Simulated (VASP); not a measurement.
Computed with r2SCAN meta-GGA, VASP's PBE PAW potentials (set 64) (plane waves; VASP).

The input files of a VASP run:

### KPOINTS
```
Automatic mesh
0
Gamma
11 11 11
0 0 0
```

INCAR:
```
SYSTEM  =  Ca
ALGO  =  Normal   ! blocked Davidson
EDIFFG  =  -0.01
PREC  =  Accurate
NSW  =  60   ! most ionic steps
ISIF  =  3
NELM  =  100
LASPH  =  .TRUE.   ! aspherical one-centre terms
EDIFF  =  1E-6
LMIXTAU  =  .TRUE.
ENCUT  =  400
METAGGA  =  R2SCAN
LCHARG  =  .FALSE.
SIGMA  =  0.1   ! width (eV)
ISMEAR  =  1   ! Methfessel-Paxton
LWAVE  =  .FALSE.
IBRION  =  2
LREAL  =  .FALSE.   ! projection in real space or not
```

### POSCAR
```
Ca
1
   -2.2144240000     2.2144240000     2.2144240000
    2.2144240000    -2.2144240000     2.2144240000
    2.2144240000     2.2144240000    -2.2144240000
Ca
1
Direct
  0.0000000000   0.0000000000   0.0000000000
```

POTCAR, in this order: Ca_sv (PBE.64 set). Program: vasp_std.

Output of the run:

### OSZICAR
```
       N       E                     dE             d eps       ncg     rms          rms(c)
DAV:   1     0.493478530844E+02    0.49348E+02   -0.46667E+03  1008   0.853E+02
DAV:   2    -0.767530000973E+01   -0.57023E+02   -0.56814E+02  1043   0.216E+02
DAV:   3    -0.909785021181E+01   -0.14226E+01   -0.14094E+01  1509   0.342E+01
DAV:   4    -0.918237844286E+01   -0.84528E-01   -0.83207E-01  1608   0.628E+00
DAV:   5    -0.918354117627E+01   -0.11627E-02   -0.11622E-02  1588   0.480E-01    0.649E-01
DAV:   6    -0.675920868164E+01    0.24243E+01   -0.34949E+00  1055   0.160E+01    0.225E+00
DAV:   7    -0.703035128047E+01   -0.27114E+00   -0.16768E-01  1385   0.408E+00    0.256E+00
DAV:   8    -0.682170226279E+01    0.20865E+00   -0.49898E-02  1398   0.269E+00    0.185E+00
DAV:   9    -0.650927220871E+01    0.31243E+00   -0.11198E-01  1242   0.505E+00    0.109E+00
DAV:  10    -0.676026015284E+01   -0.25099E+00   -0.12649E-01  1278   0.351E+00    0.466E-01
DAV:  11    -0.675489536954E+01    0.53648E-02   -0.71090E-03  1686   0.469E-01    0.393E-01
DAV:  12    -0.687101531981E+01   -0.11612E+00   -0.25206E-02  1084   0.180E+00    0.884E-01
DAV:  13    -0.701075548141E+01   -0.13974E+00   -0.77040E-02  1090   0.255E+00    0.363E-01
DAV:  14    -0.701126462277E+01   -0.50914E-03   -0.23320E-03  1692   0.319E-01    0.353E-01
DAV:  15    -0.701098468190E+01    0.27994E-03   -0.15667E-05  1302   0.448E-02    0.367E-01
DAV:  16    -0.700977536372E+01    0.12093E-02   -0.44823E-03  1026   0.797E-01    0.151E-01
DAV:  17    -0.701339409343E+01   -0.36187E-02   -0.25301E-03  1193   0.545E-01    0.440E-01
DAV:  18    -0.701156631142E+01    0.18278E-02   -0.66873E-04  1034   0.219E-01    0.534E-01
DAV:  19    -0.701252344556E+01   -0.95713E-03   -0.68550E-04  1275   0.321E-01    0.587E-01
DAV:  20    -0.701285374550E+01   -0.33030E-03   -0.46017E-04  1026   0.269E-01    0.563E-01
DAV:  21    -0.701282435725E+01    0.29388E-04   -0.15056E-03  1071   0.599E-01    0.232E-01
DAV:  22    -0.701311425198E+01   -0.28989E-03   -0.41740E-04  1084   0.267E-01    0.118E-01
DAV:  23    -0.701324210519E+01   -0.12785E-03   -0.88680E-05  1300   0.119E-01    0.436E-02
DAV:  24    -0.701328140768E+01   -0.39302E-04   -0.24313E-05  1041   0.715E-02    0.249E-02
DAV:  25    -0.701330093420E+01   -0.19527E-04   -0.17082E-05  1097   0.530E-02    0.180E-02
DAV:  26    -0.701333746288E+01   -0.36529E-04   -0.34259E-05  1023   0.922E-02    0.182E-02
DAV:  27    -0.701331405953E+01    0.23403E-04   -0.26309E-05  1021   0.787E-02    0.101E-02
DAV:  28    -0.701331510298E+01   -0.10434E-05   -0.90233E-06  1026   0.432E-02    0.223E-03
DAV:  29    -0.701330900689E+01    0.60961E-05   -0.25014E-06  1041   0.168E-02    0.531E-04
DAV:  30    -0.701330661486E+01    0.23920E-05   -0.51619E-07   570   0.110E-02    0.932E-04
DAV:  31    -0.701330677003E+01   -0.15517E-06   -0.20221E-07   532   0.485E-03
   1 F= -.70133068E+01 E0= -.70131062E+01  d E =-.701331E+01
```

OUTCAR:
```
------------------------ aborting loop because EDIFF is reached ----------------------------------------
  FORCE on cell =-STRESS in cart. coord.  units (eV):
  Direction    XX          YY          ZZ          XY          YZ          ZX
  --------------------------------------------------------------------------------------
  Total       -0.0006075     -0.0006075     -0.0006075     -0.0000000     -0.0000000      0.0000000
  in kB       -0.0224074     -0.0224074     -0.0224074     -0.0000000     -0.0000000      0.0000000
  external PRESSURE =      -0.0224074 kB  Pullay stress =       0.0000000 kB
  volume of cell :       43.44
      direct lattice vectors                 reciprocal lattice vectors
    -2.214424000  2.214424000  2.214424000     0.000000000  0.225792351  0.225792351
     2.214424000 -2.214424000  2.214424000     0.225792351  0.000000000  0.225792351
     2.214424000  2.214424000 -2.214424000     0.225792351  0.225792351  0.000000000
 POSITION                                       TOTAL-FORCE (eV/Angst)
 -----------------------------------------------------------------------------------
      0.00000      0.00000      0.00000         0.000000      0.000000      0.000000
 -----------------------------------------------------------------------------------
    total drift:                                0.000000      0.000000      0.000000
  FREE ENERGIE OF THE ION-ELECTRON SYSTEM (eV)
  ---------------------------------------------------
  free  energy   TOTEN  =        -7.0133067700 eV

  energy  without entropy=       -7.0127051676  energy(sigma->0) =       -7.01310624

 reached required accuracy - stopping structural energy minimisation
```
(Selected blocks of OUTCAR.)

File OUTCAR:
```
 val. band max:        1.9195720104   @ k =   0.3636   0.1818   0.0909

 cond. band min:       1.9418780997   @ k =   0.3636   0.2727   0.0000


 Fermi energy:         1.9242456589

 k-point     1 :       0.0000    0.0000    0.0000
  band No.  band energies     occupation
      1     -41.9726      2.00000
      2     -22.0013      2.00000
      3     -22.0012      2.00000
      4     -22.0012      2.00000
      5      -2.3483      2.00000
      6       4.5536      0.00000
      7       4.5536      0.00000
      8       4.5536      0.00000
      9       5.6203      0.00000

 k-point     2 :       0.0909    0.0000    0.0000
  band No.  band energies     occupation
      1     -41.9715      2.00000
      2     -22.0121      2.00000
      3     -22.0048      2.00000
      4     -22.0012      2.00000
      5      -2.1937      2.00000
      6       4.4547      0.00000
      7       4.4827      0.00000
      8       4.6675      0.00000
      9       5.5100      0.00000

 k-point     3 :       0.1818    0.0000    0.0000
  band No.  band energies     occupation
      1     -41.9686      2.00000
      2     -22.0408      2.00000
      3     -22.0143      2.00000
      4     -22.0012      2.00000
      5      -1.7424      2.00000
      6       4.1474      0.00000
      7       4.2077      0.00000
      8       4.9981      0.00000
      9       5.4018      0.00000

 k-point     4 :       0.2727    0.0000    0.0000
  band No.  band energies     occupation
      1     -41.9648      2.00000
      2     -22.0781      2.00000
      3     -22.0267      2.00000
      4     -22.0012      2.00000
      5      -1.0310      2.00000
      6       3.5343     -0.00000
      7       3.9179     -0.00000
      8       5.4577      0.00000
      9       5.5089      0.00000

 k-point     5 :       0.3636    0.0000    0.0000
  band No.  band energies     occupation
      1     -41.9613      2.00000
      2     -22.1120      2.00000
      3     -22.0381      2.00000
...
```

The structure was generated: Ca was put into the bcc type (Im-3m), which need not be its known phase. The starting cell is already almost free of stress at this level, so the relaxation stopped after its first step.
